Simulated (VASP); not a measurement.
# SnF3 (a cell with a defect): single point with PBE

Crystal: SnF3 (a cell with a defect).

```
Sn F
1.0
    -0.05389    3.97325    0.00916
     3.83475   -0.05389   -0.03662
     1.92627    1.95071   -3.96149
Sn F
1 3
Direct
  0.98279 0.99383 0.00022
  0.74995 0.74191 0.53059
  0.44290 0.03930 0.95951
  0.05896 0.51109 0.97628
```

The cell was built by a generator and needn't be a form met in nature.

| Quantity | Value |
| --- | --- |
| Program | VASP 6.6.1 |
| Task | single point |
| Functional | PBE |
| Potentials or basis | VASP PAW PBE potentials, release 64 (Sn_d, F) |
| Cutoff | 520 eV |
| k mesh | 4 × 4 × 4 |
| Occupations | methfessel-paxton, width 0.15 eV |
| Spin | no spin polarisation |

```yaml
Pressure: 28.5 GPa
Largest_force: 7.875 eV/Å
Band_gap_on_the_k_mesh: none (metal or under the smearing width)
```

Forces in eV/Å, atoms in the order of the input:
```
Sn   0.126 -7.671 -1.776
F    0.018  0.025  1.576
F    0.091  7.762  0.336
F   -0.235 -0.117 -0.136
```

Stress tensor (GPa, compression positive):
```
40.60  0.08  0.93
 0.08 45.90  6.20
 0.93  6.20 -1.06
```

Levels at points of the mesh, in eV from the Fermi level:
```csv
k point,band 15,band 16,band 17,band 18,band 19,band 20
"(0.00, 0.00, 0.00)",-4.67,-3.65,-3.61,-2.40,5.87,6.34
"(0.50, 0.00, 0.00)",-4.73,-3.83,-3.54,0.43,3.50,7.16
"(0.00, 0.50, 0.00)",-4.52,-3.75,-3.57,0.31,3.86,6.44
"(0.50, 0.50, 0.00)",-4.65,-3.99,-3.47,1.32,3.90,5.45
"(0.00, 0.00, 0.50)",-5.47,-3.62,-3.55,-1.27,3.40,8.56
"(0.50, 0.00, 0.50)",-4.39,-3.68,-3.56,0.65,4.43,6.02
"(0.00, 0.50, 0.50)",-4.49,-3.75,-3.56,0.34,4.19,6.06
"(0.50, 0.50, 0.50)",-4.64,-3.97,-3.50,1.49,3.70,5.55
```

Run time: 26 s on 1 thread of Intel(R) Xeon(R) 6975P-C (Granite Rapids), on a shared host, peak memory 0.19 GiB.

Caveat: the k mesh is coarse (spacing up to 0.46 Å⁻¹), so the values aren't converged; the pressure on the cell as given is tens of GPa; an odd number of electrons without spin polarisation forces a metal; a magnetic or distorted state may lie lower.
